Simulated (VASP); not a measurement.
Crystal: IrRu.

```xyz
2
Lattice="2.7577 0.0000 0.0000 0.0000 2.7577 0.0000 0.0000 0.0000 3.8997" Properties=species:S:1:pos:R:3 pbc="T T T"
Ru    0.0000    0.0000    0.0000
Ir    1.3788    1.3788    1.9499
```

The cell was built by a generator and needn't be a form met in nature.

| Item | Value |
| --- | --- |
| Program | VASP 6.6.1 |
| Task | relaxation of cell and atoms |
| Functional | PBE |
| Potentials or basis | VASP PAW PBE potentials, release 64 (Ru_pv, Ir) |
| Cutoff | 600 eV |
| k mesh | 10 × 10 × 7 |
| Occupations | methfessel-paxton, width 0.2 eV |
| Spin | no spin polarisation |

At the start: pressure -14.2 GPa; volume 14.83 Å³/atom.

Question: How do energy, volume and symmetry change on relaxing?

Answer: Over 9 steps the energy falls by 33.0 meV/atom and the volume is 14.13 Å³/atom (-4.7 %); space group P4/mmm (No. 123, to 0.05 Å).

The path:
```tsv
step	energy change (eV)	largest force (eV/Å)	pressure (GPa)	volume (Å³)
1	0.0000	0.0000	-14.24	29.66
2	0.6887	0.0000	71.67	24.35
3	-0.0656	0.0000	-0.94	28.34
4	-0.0658	0.0000	-0.20	28.27
5	-0.0658	0.0000	0.14	28.25
6	-0.0660	0.0000	0.05	28.25
7	-0.0661	0.0000	0.15	28.25
8	-0.0660	0.0000	-0.38	28.29
9	-0.0661	0.0000	0.01	28.26
```

Final structure:
```yaml
crystal:
  lattice:
    - [2.70888, 0.00000, 0.00000]
    - [0.00000, 2.70888, 0.00000]
    - [0.00000, 0.00000, 3.85068]
  atoms:
    - { symbol: Ru, position: [0.00000, 0.00000, 0.00000] }
    - { symbol: Ir, position: [0.50000, 0.50000, 0.50000] }
```

Time and hardware: the PBE cell relaxation behind this (2 atoms in its input) needed 4.3 min of wall time on one MPI rank of Intel Xeon Platinum 8259CL (Skylake/Cascade Lake). Launch command: `mpirun -np 1 vasp_std > vasp.out`. The host was shared with other jobs, which can slow a run.
